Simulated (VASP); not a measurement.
An input for the unnamed code (written as the equivalent of a VASP run, and not itself run):

Unnamed-code input:
```yaml
crystal:
  lattice:
    - [0.0000000, 3.5735680, 3.5735680]
    - [3.5735680, 0.0000000, 3.5735680]
    - [3.5735680, 3.5735680, 0.0000000]
  atoms:
    - { symbol: Y, position: [0.5000000, 0.5000000, 0.5000000] }
    - { symbol: Y, position: [0.7500000, 0.7500000, 0.7500000] }
    - { symbol: Ni, position: [0.1250000, 0.1250000, 0.6250000] }
    - { symbol: Ni, position: [0.1250000, 0.6250000, 0.1250000] }
    - { symbol: Ni, position: [0.1250000, 0.1250000, 0.1250000] }
    - { symbol: Ni, position: [0.6250000, 0.1250000, 0.1250000] }
kpoints:
  mp_grid: { grid: [7, 7, 7] }
hamiltonian:
  xc: pbesol
  pseudopotentials: { kind: paw }
scf:
  occupations: { method: fermi_dirac, width: 0.136 }
  max_iter: 100
output: { forces: true, stress: true, eigenvalues: true }
```

Task: Write the VASP files for the same calculation (PBEsol).

Result: Several could match; the one computed here: 
**INCAR**
```
! general
SYSTEM  = YNi2
PREC    = Accurate
ENCUT   = 300
LREAL   = F
LASPH   = T

! electronic loop
EDIFF   = 1E-6
NELM    = 100
ALGO    = Normal
LMAXMIX = 4

! smearing
ISMEAR  = -1
SIGMA   = 0.136

! functional
GGA     = PS

! ions
ISIF    = 2

! output
LWAVE   = F
LCHARG  = F
```

**KPOINTS**
```
kpoints
0
G
7 7 7
```

POSCAR:
```
YNi2
1
    0.0000000000     3.5735680000     3.5735680000
    3.5735680000     0.0000000000     3.5735680000
    3.5735680000     3.5735680000     0.0000000000
Y Ni
2 4
Direct
  0.5000000000   0.5000000000   0.5000000000
  0.7500000000   0.7500000000   0.7500000000
  0.1250000000   0.1250000000   0.6250000000
  0.1250000000   0.6250000000   0.1250000000
  0.1250000000   0.1250000000   0.1250000000
  0.6250000000   0.1250000000   0.1250000000
```

POTCAR, in this order: Y_sv Ni (PBE.64 set). Program: vasp_std.

What does not carry over: each code has its own PAW files, so the cut-off isn't converted (ENCUT is set for VASP's; basis.ecutwfc is left out, and the unnamed code then takes the one that its files recommend); the unnamed code stops its SCF on the density residual and VASP on the energy change (EDIFF).

The structure comes from a computed database's YNi2 entry (Fd-3m); how it stands against other phases isn't given here. The cell was not relaxed at this level. The run is one of a series of settings (GGA = PS, POTCAR Y_sv Ni (PBE.64 set) against the base run), some of them coarse on purpose.
